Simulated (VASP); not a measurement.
Consider the following.

```
CELL_PARAMETERS angstrom
      5.50323     0.00000     0.00000
      0.00000     2.96722     0.00000
      0.00000     0.00000    25.21442
ATOMIC_POSITIONS crystal
  Cd 0.25000 0.50000 0.36412
  Cd 0.75000 0.00000 0.33014
  Cd 0.25000 0.00000 0.46603
  Cd 0.75000 0.50000 0.43206
  Cd 0.25000 0.50000 0.56794
  Cd 0.75000 0.00000 0.53397
  Cd 0.25000 0.00000 0.66986
  Cd 0.75000 0.50000 0.63589
```

Level of theory: PBEsol GGA, VASP's PBE PAW potentials (set 64) (plane waves; VASP 6.6.1). Numerical set-up: PREC = Normal, EDIFF = 1E-5, 400 eV cut-off, 5×9×1 Γ-centred mesh, first-order Methfessel-Paxton smearing of 0.10 eV, potentials Cd.

Problem. The ions are relaxed. Which structure does the run end with?

Solution. 
```
CELL_PARAMETERS angstrom
      5.50323     0.00000     0.00000
      0.00000     2.96722     0.00000
      0.00000     0.00000    25.21442
ATOMIC_POSITIONS crystal
  Cd 0.25000 0.50000 0.33673
  Cd 0.75000 0.00000 0.33666
  Cd 0.25000 0.00000 0.44657
  Cd 0.75000 0.50000 0.44567
  Cd 0.25000 0.50000 0.55433
  Cd 0.75000 0.00000 0.55343
  Cd 0.25000 0.00000 0.66334
  Cd 0.75000 0.50000 0.66327
```

Problem. How much energy does the relaxation gain?

Solution. The energy (σ→0) changes by -52.4 meV/atom, in 16 ionic steps.

```json
[
 {"step": "1", "E(σ→0) (eV)": "-8.2251", "max force (eV/Å)": "0.459", "pressure (GPa)": "-0.80", "volume (Å³)": "411.73"},
 {"step": "2", "E(σ→0) (eV)": "-8.2506", "max force (eV/Å)": "0.424", "pressure (GPa)": "-0.87", "volume (Å³)": "411.73"},
 {"step": "3", "E(σ→0) (eV)": "-8.3167", "max force (eV/Å)": "0.326", "pressure (GPa)": "-1.05", "volume (Å³)": "411.73"},
 {"step": "4", "E(σ→0) (eV)": "-8.4155", "max force (eV/Å)": "0.362", "pressure (GPa)": "-1.42", "volume (Å³)": "411.73"},
 {"step": "5", "E(σ→0) (eV)": "-8.5259", "max force (eV/Å)": "0.422", "pressure (GPa)": "-1.85", "volume (Å³)": "411.73"},
 {"step": "6", "E(σ→0) (eV)": "-8.5843", "max force (eV/Å)": "0.170", "pressure (GPa)": "-1.97", "volume (Å³)": "411.73"},
 {"step": "7", "E(σ→0) (eV)": "-8.5981", "max force (eV/Å)": "0.170", "pressure (GPa)": "-2.00", "volume (Å³)": "411.73"},
 {"step": "8", "E(σ→0) (eV)": "-8.5984", "max force (eV/Å)": "0.198", "pressure (GPa)": "-2.02", "volume (Å³)": "411.73"},
 {"step": "9", "E(σ→0) (eV)": "-8.6124", "max force (eV/Å)": "0.162", "pressure (GPa)": "-2.05", "volume (Å³)": "411.73"},
 {"step": "10", "E(σ→0) (eV)": "-8.6335", "max force (eV/Å)": "0.068", "pressure (GPa)": "-2.12", "volume (Å³)": "411.73"},
 {"step": "11", "E(σ→0) (eV)": "-8.6343", "max force (eV/Å)": "0.072", "pressure (GPa)": "-2.13", "volume (Å³)": "411.73"},
 {"step": "12", "E(σ→0) (eV)": "-8.6397", "max force (eV/Å)": "0.063", "pressure (GPa)": "-2.10", "volume (Å³)": "411.73"},
 {"step": "13", "E(σ→0) (eV)": "-8.6403", "max force (eV/Å)": "0.066", "pressure (GPa)": "-2.07", "volume (Å³)": "411.73"},
 {"step": "14", "E(σ→0) (eV)": "-8.6429", "max force (eV/Å)": "0.055", "pressure (GPa)": "-2.02", "volume (Å³)": "411.73"},
 {"step": "15", "E(σ→0) (eV)": "-8.6433", "max force (eV/Å)": "0.060", "pressure (GPa)": "-1.94", "volume (Å³)": "411.73"},
 {"step": "16", "E(σ→0) (eV)": "-8.6442", "max force (eV/Å)": "0.028", "pressure (GPa)": "-1.94", "volume (Å³)": "411.73"}
]
```

The cell is a thin slab with vacuum, built from Cd (hcp): (100) face. The cell was held fixed and all atoms were free to move. The film doesn't stay hcp: throughout it, each pair of neighbouring layers merges into one nearly flat layer. The energy gain is therefore that of a change of structure in a thin film, not of the usual relaxation of a surface on bulk hcp Cd.
